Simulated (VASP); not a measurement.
Level of theory: LDA (Ceperley-Alder, Perdew-Zunger), VASP's LDA PAW potentials (set 64) (plane waves; VASP).

A VASP calculation is set up with these files.

File POSCAR:
```
ScIr3
3.8483310
  1.0000000000   0.0000000000   0.0000000000
  0.0000000000   1.0000000000   0.0000000000
  0.0000000000   0.0000000000   1.0000000000
Sc Ir
1 3
Cart
  0.0000000000   0.0000000000   0.0000000000
  0.0000000000   0.5000000000   0.5000000000
  0.5000000000   0.0000000000   0.5000000000
  0.5000000000   0.5000000000   0.0000000000
```

### INCAR
```
SYSTEM=ScIr3
PREC=Accurate; ENCUT=300; LREAL=F
LASPH=T
EDIFF=1E-6; NELM=100; ALGO=Normal
LMAXMIX=6
ISMEAR=-1; SIGMA=0.136
ISIF=2
LWAVE=F; LCHARG=F
```

File KPOINTS:
```
Automatic mesh
0
Gamma
6 6 6
0 0 0
```

POTCAR, in this order: Sc_sv Ir (LDA.64 set). Program: vasp_std.

Output of the run:

**OSZICAR**
```
       N       E                     dE             d eps       ncg     rms          rms(c)
DAV:   1     0.307115250588E+03    0.30712E+03   -0.11953E+04   944   0.116E+03
DAV:   2    -0.791922613929E+01   -0.31503E+03   -0.31011E+03   927   0.465E+02
DAV:   3    -0.411283017555E+02   -0.33209E+02   -0.32069E+02  1576   0.128E+02
DAV:   4    -0.426519895162E+02   -0.15237E+01   -0.14849E+01  1327   0.323E+01
DAV:   5    -0.427259786965E+02   -0.73989E-01   -0.72554E-01  1225   0.472E+00    0.263E+01
DAV:   6    -0.407513037416E+02    0.19747E+01   -0.51312E+00  1241   0.216E+01    0.928E+00
DAV:   7    -0.403999909295E+02    0.35131E+00   -0.16281E+00  1434   0.167E+01    0.321E+00
DAV:   8    -0.403403483106E+02    0.59643E-01   -0.20220E-01  1526   0.432E+00    0.125E+00
DAV:   9    -0.403291831955E+02    0.11165E-01   -0.12534E-02  1444   0.982E-01    0.305E-01
DAV:  10    -0.403283618176E+02    0.82138E-03   -0.21729E-03  1322   0.655E-01    0.451E-02
DAV:  11    -0.403283783541E+02   -0.16537E-04   -0.94361E-05  1357   0.854E-02    0.251E-02
DAV:  12    -0.403283784849E+02   -0.13077E-06   -0.12626E-05  1529   0.412E-02    0.602E-03
DAV:  13    -0.403283783972E+02    0.87642E-07   -0.75035E-07   775   0.102E-02
   1 F= -.40328378E+02 E0= -.40220284E+02  d E =-.216188E+00
```

File OUTCAR:
```
------------------------ aborting loop because EDIFF is reached ----------------------------------------
  FORCE on cell =-STRESS in cart. coord.  units (eV):
  Direction    XX          YY          ZZ          XY          YZ          ZX
  --------------------------------------------------------------------------------------
  Total        2.3745218      2.3745218      2.3745218      0.0000000     -0.0000000      0.0000000
  in kB       66.7527999     66.7527999     66.7527999      0.0000000     -0.0000000      0.0000000
  external PRESSURE =      66.7527999 kB  Pullay stress =       0.0000000 kB
  volume of cell :       56.99
      direct lattice vectors                 reciprocal lattice vectors
     3.848331000  0.000000000  0.000000000     0.259852908  0.000000000  0.000000000
     0.000000000  3.848331000  0.000000000     0.000000000  0.259852908  0.000000000
     0.000000000  0.000000000  3.848331000     0.000000000  0.000000000  0.259852908
 POSITION                                       TOTAL-FORCE (eV/Angst)
 -----------------------------------------------------------------------------------
      0.00000      0.00000      0.00000         0.000000      0.000000      0.000000
      0.00000      1.92417      1.92417         0.000000      0.000000      0.000000
      1.92417      0.00000      1.92417         0.000000      0.000000      0.000000
      1.92417      1.92417      0.00000         0.000000      0.000000      0.000000
 -----------------------------------------------------------------------------------
    total drift:                                0.000000     -0.000000     -0.000000
  FREE ENERGIE OF THE ION-ELECTRON SYSTEM (eV)
  ---------------------------------------------------
  free  energy   TOTEN  =       -40.3283783972 eV

  energy  without entropy=      -40.1121902666  energy(sigma->0) =      -40.22028433
```
(Selected blocks of OUTCAR.)

At this cut-off the stress carries a Pulay error, which pulls relaxed volumes low.

The structure comes from a computed database's ScIr3 entry (Pm-3m); how it stands against other phases isn't given here. The cell was rescaled from that entry's and not relaxed at this level, so the pressure isn't that of the database's own cell.
